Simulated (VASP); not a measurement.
Level of theory: PBE GGA with spin-orbit coupling, VASP's PBE PAW potentials (set 64) (plane waves; VASP 6.6.1).

VASP input:

POSCAR:
```
Er
1
    1.7914734338    -3.1029225618    -0.0000000000
    1.7914734338     3.1029225618    -0.0000000000
    0.0000000000    -0.0000000000     5.5347515766
Er
2
Direct
  0.3333330000   0.6666670000   0.2500000000
  0.6666670000   0.3333330000   0.7500000000
```

### KPOINTS
```
Automatic mesh
0
Gamma
11 11 6
0 0 0
```

INCAR:
```
SYSTEM = Er
PREC = Accurate
ENCUT = 400
EDIFF = 1E-6
NELM = 100
ALGO = Normal
LREAL = .FALSE.
LASPH = .TRUE.
ISMEAR = 0
SIGMA = 0.05
GGA = PE
LMAXMIX = 6
LWAVE = .FALSE.
LCHARG = .FALSE.
LSORBIT = .TRUE.
MAGMOM = 0 0 0 0 0 0
GGA_COMPAT = .FALSE.
```

KPOINTS_OPT:
```
k-points along high-symmetry lines
5
Line-mode
Reciprocal
  0.000000   0.000000   0.000000 ! GAMMA
  0.000000   0.500000   0.000000 ! M

  0.000000   0.500000   0.000000 ! M
 -0.333333   0.666667   0.000000 ! K

 -0.333333   0.666667   0.000000 ! K
  0.000000   0.000000   0.000000 ! GAMMA

  0.000000   0.000000   0.000000 ! GAMMA
  0.000000   0.000000   0.500000 ! A

  0.000000   0.000000   0.500000 ! A
  0.000000   0.500000   0.500000 ! L

  0.000000   0.500000   0.500000 ! L
 -0.333333   0.666667   0.500000 ! H

 -0.333333   0.666667   0.500000 ! H
  0.000000   0.000000   0.500000 ! A

  0.000000   0.500000   0.500000 ! L
  0.000000   0.500000   0.000000 ! M

 -0.333333   0.666667   0.500000 ! H
 -0.333333   0.666667   0.000000 ! K
```

POTCAR, in this order: Er_3 (PBE.64 set). Program: vasp_ncl.

The resulting files:

### OUTCAR
```
 ion  position               nearest neighbor table
   1  0.333  0.667  0.250-   2 3.46   2 3.46   2 3.46   2 3.46   2 3.46   2 3.46
   2  0.667  0.333  0.750-   1 3.46   1 3.46   1 3.46   1 3.46   1 3.46   1 3.46
  LATTYP: Found a hexagonal cell.
 ALAT       =     3.5829464814
 C/A-ratio  =     1.5447486044
 Subroutine PRICEL returns:
 Original cell was already a primitive cell.
 Subroutine GETGRP returns: Found 24 space group operations
The static configuration has the point symmetry D_3d.
 The point group associated with its full space group is D_6h.
The dynamic configuration has the point symmetry D_3d.
The overall configuration has the point symmetry D_3d.
 Subroutine INISYM returns: Found 24 space group operations
 Subroutine IBZKPT returns following result:
 Found     64 irreducible k-points:

 Following reciprocal coordinates:
            Coordinates               Weight
  0.000000  0.000000  0.000000      1.000000
  0.090909  0.000000  0.000000      6.000000
  0.181818  0.000000  0.000000      6.000000
  0.272727  0.000000  0.000000      6.000000
  0.363636  0.000000  0.000000      6.000000
  0.454545  0.000000  0.000000      6.000000
...
```

**OSZICAR**
```
       N       E                     dE             d eps       ncg     rms          rms(c)
DAV:   1     0.835937402562E+02    0.83594E+02   -0.71678E+03  5578   0.119E+03
DAV:   2    -0.510263424698E+00   -0.84104E+02   -0.81222E+02  5296   0.768E+02
DAV:   3    -0.872245706665E+01   -0.82122E+01   -0.76221E+01  6294   0.177E+02
DAV:   4    -0.951522023489E+01   -0.79276E+00   -0.68893E+00  5600   0.425E+01
DAV:   5    -0.961257227009E+01   -0.97352E-01   -0.91556E-01  5668   0.108E+01    0.258E+01
DAV:   6    -0.960953919508E+01    0.30331E-02   -0.14046E-01  5632   0.541E+00    0.154E+01
DAV:   7    -0.961585722221E+01   -0.63180E-02   -0.53036E-02  5846   0.411E+00    0.667E+00
DAV:   8    -0.961867904870E+01   -0.28218E-02   -0.63473E-03  5962   0.172E+00    0.284E-01
DAV:   9    -0.961835569557E+01    0.32335E-03   -0.13392E-03  5386   0.523E-01    0.535E-02
DAV:  10    -0.102487192764E+02   -0.63036E+00   -0.17750E-04  5804   0.223E-01    0.503E-01
DAV:  11    -0.173371604464E+02   -0.70884E+01   -0.89700E+00  5108   0.141E+00    0.786E+00
DAV:  12    -0.150842267109E+02    0.22529E+01   -0.61708E+01  3374   0.541E+00    0.994E-01
DAV:  13    -0.228098742140E+02   -0.77256E+01   -0.15838E+01  2944   0.296E+00    0.171E+00
DAV:  14    -0.165732754703E+02    0.62366E+01   -0.61000E+01  2748   0.386E+00    0.742E-01
DAV:  15    -0.100914640601E+02    0.64818E+01   -0.12166E+01  4270   0.420E+00    0.288E-01
DAV:  16    -0.961837032922E+01    0.47309E+00   -0.26189E+00  4130   0.980E-01    0.724E-02
DAV:  17    -0.972315419005E+01   -0.10478E+00   -0.75057E-07  2762   0.164E-02    0.407E-02
DAV:  18    -0.106363908614E+02   -0.91324E+00   -0.86616E-01  3648   0.242E-01    0.156E-01
DAV:  19    -0.109381380247E+02   -0.30175E+00   -0.19711E+00  2508   0.258E-01    0.468E-01
DAV:  20    -0.119445619678E+02   -0.10064E+01   -0.11274E+01  2538   0.159E+00    0.955E-01
DAV:  21    -0.142042954763E+02   -0.22597E+01   -0.10515E+01  2492   0.198E+00    0.110E+00
DAV:  22    -0.101916524522E+02    0.40126E+01   -0.69009E+00  2416   0.170E+00    0.620E-01
DAV:  23    -0.114912173484E+02   -0.12996E+01   -0.20133E+01  2408   0.949E-01    0.522E-01
DAV:  24    -0.110207394617E+02    0.47048E+00   -0.10848E+01  2422   0.163E+00    0.317E-01
DAV:  25    -0.186437959968E+02   -0.76231E+01   -0.11826E+01  2368   0.104E+00    0.134E+00
DAV:  26    -0.974057026703E+01    0.89032E+01   -0.63211E+00  2368   0.238E+00    0.121E-01
DAV:  27    -0.975545926204E+01   -0.14889E-01   -0.54117E-01  2334   0.257E-01    0.130E-01
DAV:  28    -0.961837065963E+01    0.13709E+00   -0.13343E+00  2352   0.552E-01    0.422E-02
DAV:  29    -0.961837079299E+01   -0.13336E-06   -0.11012E-07  2230   0.781E-03
   1 F= -.96183708E+01 E0= -.96170581E+01  d E =-.262539E-02  mag=    -0.0000    -0.0000    -0.0000
       N       E                     dE             ncg
```

**OUTCAR**
```
------------------------ aborting loop because EDIFF is reached ----------------------------------------
  FORCE on cell =-STRESS in cart. coord.  units (eV):
  Direction    XX          YY          ZZ          XY          YZ          ZX
  --------------------------------------------------------------------------------------
  Total       -0.0915622     -0.0915622     -0.0849719      0.0000000      0.0000000      0.0000000
  in kB       -2.3840621     -2.3840614     -2.2124642      0.0000000      0.0000000      0.0000000
  external PRESSURE =      -2.3268626 kB  Pullay stress =       0.0000000 kB
  volume of cell :       61.53
      direct lattice vectors                 reciprocal lattice vectors
     1.791473434 -3.102922562  0.000000000     0.279099869 -0.161138407  0.000000000
     1.791473434  3.102922562  0.000000000     0.279099869  0.161138407  0.000000000
     0.000000000  0.000000000  5.534751577     0.000000000  0.000000000  0.180676583
 POSITION                                       TOTAL-FORCE (eV/Angst)
 -----------------------------------------------------------------------------------
      1.79147      1.03431      1.38369        -0.000000      0.000000      0.000000
      1.79147     -1.03431      4.15106         0.000000     -0.000000     -0.000000
 -----------------------------------------------------------------------------------
    total drift:                                0.000002      0.000000      0.000000
  FREE ENERGIE OF THE ION-ELECTRON SYSTEM (eV)
  ---------------------------------------------------
  free  energy   TOTEN  =        -9.6183707930 eV

  energy  without entropy=       -9.6157454051  energy(sigma->0) =       -9.61705810

 Ion:    1  E_soc:     -0.6086663

 Ion:    2  E_soc:     -0.6086663
```
(Selected blocks of OUTCAR.)

The 4f electrons are frozen in the core of the lanthanide potential, so the 4f levels and their magnetism are missing from this metal.

The compound is Er in the hcp structure. It was relaxed first.
